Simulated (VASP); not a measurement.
# Na3SBr (Pm-3m) in VASP: notebook

The runs below take Na3SBr through single point, with PBEsol.

Everything below comes from runs of VASP 6.6.1. Logs are shortened: lines on timing, memory, paths and dates and some standing lists are left out, and cuts for length are marked.

### Step 1. The cell of the first run

Symmetry: Pm-3m, No. 221, cubic system. The conventional cell has a = 5.171 Å, b = 5.171 Å, c = 5.171 Å, α = 90.00°, β = 90.00°, γ = 90.00°. Br (site symmetry m-3m) has 12 Na at 3.66 Å and 8 S at 4.48 Å within 4.8 Å. Within 3.4 Å of S (site symmetry m-3m) lie 6 Na at 2.59 Å. Na (site symmetry 4/mmm) has 2 S at 2.59 Å within 3.4 Å.

### Step 2. Single point, PBEsol

INCAR

```
PREC     = Accurate       # precision mode
ENCUT    = 500            # plane-wave cutoff, eV
EDIFF    = 1E-6           # SCF threshold, eV
ISMEAR   = 0              # smearing method
SIGMA    = 0.02           # smearing width, eV
LREAL    = False          # projectors in reciprocal space
LASPH    = True           # aspherical terms in the spheres
NELM     = 120            # most SCF steps
ALGO     = Normal         # electronic algorithm
ISIF     = 2              # what is computed and relaxed
LWAVE    = False          # write WAVECAR
LCHARG   = False          # write CHGCAR
GGA      = PS             # functional
NBANDS   = 25             # bands
GGA_COMPAT= False
```

KPOINTS

```
Automatic mesh
0
Gamma
  3 3 3
```

POSCAR

```
Na3SBr
1.0
    5.1707315402      0.0000000000      0.0000000000
    0.0000000000      5.1707315402      0.0000000000
    0.0000000000      0.0000000000      5.1707315402
Br S Na
1 1 3
Direct
    0.0000000000      0.0000000000      0.0000000000
    0.5000000000      0.5000000000      0.5000000000
    0.5000000000      0.5000000000      0.0000000000
    0.0000000000      0.5000000000      0.5000000000
    0.5000000000      0.0000000000      0.5000000000
```

Potentials or basis: VASP PAW PBE potentials, release 64 (Br, S, Na_pv).

Started as:

```bash
> cat potpaw_PBE.64/Br/POTCAR potpaw_PBE.64/S/POTCAR potpaw_PBE.64/Na_pv/POTCAR > POTCAR
> mpirun -np 1 vasp_std > vasp.out
```

OUTCAR:

```text
PREC = Accurate
   ENCUT = 500
   EDIFF = 1E-6
   ISMEAR = 0
   LREAL = False
   LASPH = True
   NELM = 120
   ISIF = 2
   GGA = PS

 ion  position               nearest neighbor table
   1  0.000  0.000  0.000-
   2  0.500  0.500  0.500-   3 2.59   4 2.59   5 2.59   3 2.59   5 2.59   4 2.59
   3  0.500  0.500  0.000-   2 2.59   2 2.59
   4  0.000  0.500  0.500-   2 2.59   2 2.59
   5  0.500  0.000  0.500-   2 2.59   2 2.59

  LATTYP: Found a simple cubic cell.
 ALAT       =     5.1707315402

  Lattice vectors:

 A1 = (   5.1707315402,   0.0000000000,   0.0000000000)
 A2 = (   0.0000000000,   5.1707315402,   0.0000000000)
 A3 = (   0.0000000000,   0.0000000000,   5.1707315402)

Analysis of symmetry for initial positions (statically):
=====================================================================
 Subroutine PRICEL returns:
 Original cell was already a primitive cell.

 Routine SETGRP: Setting up the symmetry group for a
 simple cubic supercell.

 Subroutine GETGRP returns: Found 48 space group operations
 (whereof 48 operations were pure point group operations)
 out of a pool of 48 trial point group operations.

The static configuration has the point symmetry O_h .

Analysis of symmetry for dynamics (positions and initial velocities):
=====================================================================
 Subroutine PRICEL returns:
 Original cell was already a primitive cell.

 Routine SETGRP: Setting up the symmetry group for a
 simple cubic supercell.

 Subroutine GETGRP returns: Found 48 space group operations
 (whereof 48 operations were pure point group operations)
 out of a pool of 48 trial point group operations.

The dynamic configuration has the point symmetry O_h .

 Subroutine INISYM returns: Found 48 space group operations
 (whereof 48 operations are pure point group operations),
 and found     1 'primitive' translations

----------------------------------------------------------------------------------------

                                     Primitive cell

  volume of cell :     138.2471

  direct lattice vectors                    reciprocal lattice vectors
     5.170731540  0.000000000  0.000000000     0.193396233  0.000000000  0.000000000
     0.000000000  5.170731540  0.000000000     0.000000000  0.193396233  0.000000000
     0.000000000  0.000000000  5.170731540     0.000000000  0.000000000  0.193396233

  length of vectors
     5.170731540  5.170731540  5.170731540     0.193396233  0.193396233  0.193396233

  position of ions in fractional coordinates (direct lattice)
     0.000000000  0.000000000  0.000000000
     0.500000000  0.500000000  0.500000000
     0.500000000  0.500000000  0.000000000
     0.000000000  0.500000000  0.500000000
     0.500000000  0.000000000  0.500000000

  ion indices of the primitive-cell ions
   primitive index   ion index
                 1           1
                 2           2
                 3           3
                 4           4
                 5           5

----------------------------------------------------------------------------------------

 KPOINTS: Automatic mesh

Automatic generation of k-mesh.
 Grid dimensions read from file:
 generate k-points for:    3    3    3

 Generating k-lattice:

  Cartesian coordinates                     Fractional coordinates (reciprocal lattice)
     0.064465411  0.000000000  0.000000000     0.333333333  0.000000000  0.000000000
     0.000000000  0.064465411  0.000000000     0.000000000  0.333333333  0.000000000
     0.000000000  0.000000000  0.064465411     0.000000000  0.000000000  0.333333333

  Length of vectors
     0.064465411  0.064465411  0.064465411

  Shift w.r.t. Gamma in fractional coordinates (k-lattice)
     0.000000000  0.000000000  0.000000000

 Subroutine IBZKPT returns following result:
 ===========================================

 Found      4 irreducible k-points:

 Following reciprocal coordinates:
            Coordinates               Weight
  0.000000  0.000000  0.000000      1.000000
  0.333333  0.000000  0.000000      6.000000
  0.333333  0.333333  0.000000     12.000000
  0.333333  0.333333  0.333333      8.000000
   k-points           NKPTS =      4   k-points in BZ     NKDIM =      4   number of bands    NBANDS=     25
   number of dos      NEDOS =    301   number of ions     NIONS =      5
   total plane-waves  NPLWV =  64000
   dimension x,y,z NGX =    40 NGY =   40 NGZ =   40
   dimension x,y,z NGXF=    80 NGYF=   80 NGZF=   80
   ions per type =               1   1   3
   NGX,Y,Z   is equivalent  to a cutoff of  12.86, 12.86, 12.86 a.u.
   NGXF,Y,Z  is equivalent  to a cutoff of  25.72, 25.72, 25.72 a.u.
 SYSTEM =  unknown system
   PREC   = accura    normal or accurate (medium, high low for compatibility)
   ISTART =      0    job   : 0-new  1-cont  2-samecut
   ICHARG =      2    charge: 1-file 2-atom 10-const
   ISPIN  =      1    spin polarized calculation?
   LNONCOLLINEAR =      F non collinear calculations
   LSORBIT =      F    spin-orbit coupling
   LASPH  =      T    aspherical Exc in radial PAW
   ENCUT  =  500.0 eV  36.75 Ry    6.06 a.u.   9.43  9.43  9.43*2*pi/ulx,y,z
   NELM   =    120;   NELMIN=  2; NELMDL= -5     # of ELM steps
   EDIFF  = 0.1E-05   stopping-criterion for ELM
   LREAL  =      F    real-space projection
   EDIFFG = 0.1E-04   stopping-criterion for IOM
   NSW    =      0    number of steps for IOM
   IBRION =     -1    ionic relax: 0-MD 1-quasi-New 2-CG
   NFREE  =      0    steps in history (QN), initial steepest desc. (CG)
   ISIF   =      2    stress and relaxation
   ISYM   =      2    0-nonsym 1-usesym 2-fastsym
   POTIM  = 0.5000    time-step for ionic-motion
   TEBEG  =    0.0;   TEEND  =   0.0 temperature during run
   PSTRESS=    0.0 pullay stress
   NELECT =      34.0000    total number of electrons
   NUPDOWN=      -1.0000    fix difference up-down
   EMIN   =  10.00;   EMAX   =-10.00  energy-range for DOS
   EFERMI =   0.00;   METHOD = LEGACY
   ISMEAR =     0;   SIGMA  =   0.02  broadening in eV -4-tet -1-fermi 0-gaus
   EFERMI_NEDOS =   21; number of points for ismear=-14 and -15
   IALGO  =     38    algorithm
   IMIX   =      4    mixing-type and parameters
     AMIX     =   0.40;   BMIX     =  1.00
     AMIX_MAG =   1.60;   BMIX_MAG =  1.00
  volume/ion in A,a.u.               =      27.65       186.59
  Fermi-wavevector in a.u.,A,eV,Ry     =   1.025689  1.938272 14.313853  1.052038
  Thomas-Fermi vector in A             =   2.159543
   LORBIT       =      0    0 simple, 1 ext, 2 COOP (PROOUT), +10 PAW based schemes
   GGA     = PS    functional components
   LHFCALC =     F    Hartree Fock is set to
   AEXX    =    0.0000 exact exchange contribution
   IVDW    =     0    specifies the selected vdW correction
   LEPSILON=     F    determine dielectric tensor
   LRPA    =     F    only Hartree local field effects (RPA)
 non-spin polarized calculation
 Gauss-broadening in eV      SIGMA  =   0.02
  energy-cutoff  :      500.00
  volume of cell :      138.25
 maximum number of plane-waves:      3509
 NGX is ok and might be reduce to    40
   NGX = 19   NGY = 19   NGZ = 19

 number of electron      34.0000065 magnetization

 Free energy of the ion-electron system (eV)
  ---------------------------------------------------
  ext. energy  EPLUGINS =         0.00000000
  ---------------------------------------------------
  free energy    TOTEN  =       -16.15036714 eV

  energy without entropy =      -16.15036714  energy(sigma->0) =      -16.15036714

 E-fermi :  -0.4319     XC(G=0):  -7.5000

 val. band max:       -0.5950416930   @ k =   0.0000   0.0000   0.0000
 cond. band min:       1.9076721624   @ k =   0.0000   0.0000   0.0000
 fundamental gap:      2.5027138555
 Fermi energy:        -0.4319298513

 k-point     1 :       0.0000    0.0000    0.0000
  band No.  band energies     occupation
      1     -22.6270      2.00000
      2     -22.6270      2.00000
      3     -22.6270      2.00000
      4     -22.6184      2.00000
      5     -22.6184      2.00000
      6     -22.6184      2.00000
      7     -22.5281      2.00000
      8     -22.5281      2.00000
      9     -22.5281      2.00000
     10     -13.5997      2.00000
     11     -10.4242      2.00000
     12      -1.9052      2.00000
     13      -1.9052      2.00000
     14      -1.9052      2.00000
     15      -0.5950      2.00000
     16      -0.5950      2.00000
     17      -0.5950      2.00000
     18       1.9077      0.00000
     19       4.5588      0.00000
     20       4.5588      0.00000
     21       7.4586      0.00000
     22       7.4586      0.00000
     23       7.4586      0.00000
     24       8.7218      0.00000
     25       8.7218      0.00000

 k-point     2 :       0.3333    0.0000    0.0000
  band No.  band energies     occupation
      1     -22.6251      2.00000
      2     -22.6244      2.00000
      3     -22.6244      2.00000
      4     -22.6199      2.00000
      5     -22.6199      2.00000
      6     -22.6187      2.00000
      7     -22.5340      2.00000
      8     -22.5293      2.00000
      9     -22.5293      2.00000
     10     -13.5867      2.00000
     11     -10.3731      2.00000
     12      -2.1380      2.00000
     13      -1.7786      2.00000
     14      -1.7786      2.00000
     15      -1.2947      2.00000
     16      -0.7439      2.00000
     17      -0.7439      2.00000
     18       3.2980      0.00000
     19       5.0434      0.00000
     20       5.1209      0.00000
     21       7.0141      0.00000
     22       7.0141      0.00000
     23       7.2959      0.00000
     24       7.7566      0.00000
     25       7.7567      0.00000

 k-point     3 :       0.3333    0.3333    0.0000
  band No.  band energies     occupation
      1     -22.6318      2.00000
      2     -22.6226      2.00000
      3     -22.6220      2.00000
      4     -22.6217      2.00000
      5     -22.6204      2.00000
      6     -22.6113      2.00000
      7     -22.5520      2.00000
      8     -22.5305      2.00000
      9     -22.5164      2.00000
     10     -13.5765      2.00000
     11     -10.3149      2.00000
     12      -2.3486      2.00000
     13      -2.2375      2.00000
     14      -1.7152      2.00000
     15      -1.0232      2.00000
     16      -0.7692      2.00000
     17      -0.7610      2.00000
     18       3.6828      0.00000
     19       4.6825      0.00000
     20       5.9697      0.00000
     21       6.2077      0.00000
     22       6.2347      0.00000
     23       6.5172      0.00000
     24       7.4042      0.00000
     25       9.1654      0.00000

 k-point     4 :       0.3333    0.3333    0.3333
  band No.  band energies     occupation
      1     -22.6323      2.00000
      2     -22.6310      2.00000
      3     -22.6310      2.00000
      4     -22.6119      2.00000
      5     -22.6119      2.00000
      6     -22.6108      2.00000
      7     -22.5700      2.00000
      8     -22.5167      2.00000
      9     -22.5167      2.00000
     10     -13.5681      2.00000
     11     -10.2562      2.00000
     12      -2.2363      2.00000
     13      -2.1121      2.00000
     14      -2.1121      2.00000
     15      -1.0741      2.00000
     16      -1.0741      2.00000
     17      -0.9170      2.00000
     18       4.5808      0.00000
     19       5.2463      0.00000
     20       5.5856      0.00000
     21       5.5856      0.00000
     22       6.2022      0.00000
     23       6.2022      0.00000
     24       9.4200      0.00000
     25       9.4898      0.00000

------------------------ aborting loop because EDIFF is reached ----------------------------------------

  FORCE on cell =-STRESS in cart. coord.  units (eV):
  Direction    XX          YY          ZZ          XY          YZ          ZX
  --------------------------------------------------------------------------------------
  -------------------------------------------------------------------------------------
  Total        0.3303600      0.3303600      0.3303600     -0.0000000      0.0000000      0.0000000
  in kB        3.8286184      3.8286184      3.8286184     -0.0000000      0.0000000      0.0000000
  external PRESSURE =       3.8286184 kB  Pullay stress =       0.0000000 kB

 VOLUME and BASIS-vectors are now :
 -----------------------------------------------------------------------------
  energy-cutoff  :      500.00
  volume of cell :      138.25
      direct lattice vectors                 reciprocal lattice vectors
     5.170731540  0.000000000  0.000000000     0.193396233  0.000000000  0.000000000
     0.000000000  5.170731540  0.000000000     0.000000000  0.193396233  0.000000000
     0.000000000  0.000000000  5.170731540     0.000000000  0.000000000  0.193396233

 POSITION                                       TOTAL-FORCE (eV/Angst)
 -----------------------------------------------------------------------------------
      0.00000      0.00000      0.00000         0.000000      0.000000      0.000000
      2.58537      2.58537      2.58537         0.000000      0.000000      0.000000
      2.58537      2.58537      0.00000         0.000000      0.000000      0.000000
      0.00000      2.58537      2.58537         0.000000      0.000000      0.000000
      2.58537      0.00000      2.58537         0.000000      0.000000      0.000000
 -----------------------------------------------------------------------------------
    total drift:                               -0.000000      0.000000     -0.000000

  FREE ENERGIE OF THE ION-ELECTRON SYSTEM (eV)
  ---------------------------------------------------
  free  energy   TOTEN  =       -16.1503671378 eV

  energy  without entropy=      -16.1503671378  energy(sigma->0) =      -16.15036714
```

Wall time 16 s (1 thread of AMD EPYC 9R45 (Zen 5), shared host); peak memory 0.2 GiB.

Results:

| Property | Result |
| --- | --- |
| Free energy | -16.1504 eV |
| Pressure | 0.4 GPa |
| Band gap on the k mesh | 2.50 eV, direct |

Levels at points of the mesh, in eV from the valence-band top:
| k point | band 15 | band 16 | band 17 | band 18 | band 19 | band 20 |
| --- | --- | --- | --- | --- | --- | --- |
| (0.00, 0.00, 0.00) | 0.00 | 0.00 | 0.00 | 2.50 | 5.15 | 5.15 |

Caveat: the PAW data sets were made with another functional, which shifts forces and pressure a little.

### Step 3. Single point, PBEsol

This run uses another cell than the first one, of 28.07 Å³/atom, 1.015 times its volume.

INCAR is that of step 2.

KPOINTS is that of step 2.

POSCAR: that of step 2 with these lines changed.

```diff
@@ -2,5 +2,5 @@
 1.0
-    5.1707315402      0.0000000000      0.0000000000
-    0.0000000000      5.1707315402      0.0000000000
-    0.0000000000      0.0000000000      5.1707315402
+    5.1968467889      0.0000000000      0.0000000000
+    0.0000000000      5.1968467889      0.0000000000
+    0.0000000000      0.0000000000      5.1968467889
 Br S Na
```

Potentials or basis: VASP PAW PBE potentials, release 64 (Br, S, Na_pv).

Started as:

```bash
> cat potpaw_PBE.64/Br/POTCAR potpaw_PBE.64/S/POTCAR potpaw_PBE.64/Na_pv/POTCAR > POTCAR
> mpirun -np 1 vasp_std > vasp.out
```

Wall time 15 s (1 thread of AMD EPYC 9R45 (Zen 5), shared host); peak memory 0.19 GiB.

Results (log left out):

- Free energy: -16.1539 eV
- Pressure: 0.1 GPa
- Band gap on the k mesh: 2.48 eV, direct

Levels at points of the mesh, in eV from the valence-band top:
| k point | band 13 | band 14 | band 15 | band 16 | band 17 | band 18 | band 19 | band 20 | band 21 | band 22 |
| --- | --- | --- | --- | --- | --- | --- | --- | --- | --- | --- |
| (0.00, 0.00, 0.00) | -1.28 | -1.28 | 0.00 | 0.00 | 0.00 | 2.48 | 5.15 | 5.15 | 8.04 | 8.04 |

Caveat: the PAW data sets were made with another functional, which shifts forces and pressure a little. A hybrid or GW would open this gap; PBEsol tends to underestimate it.
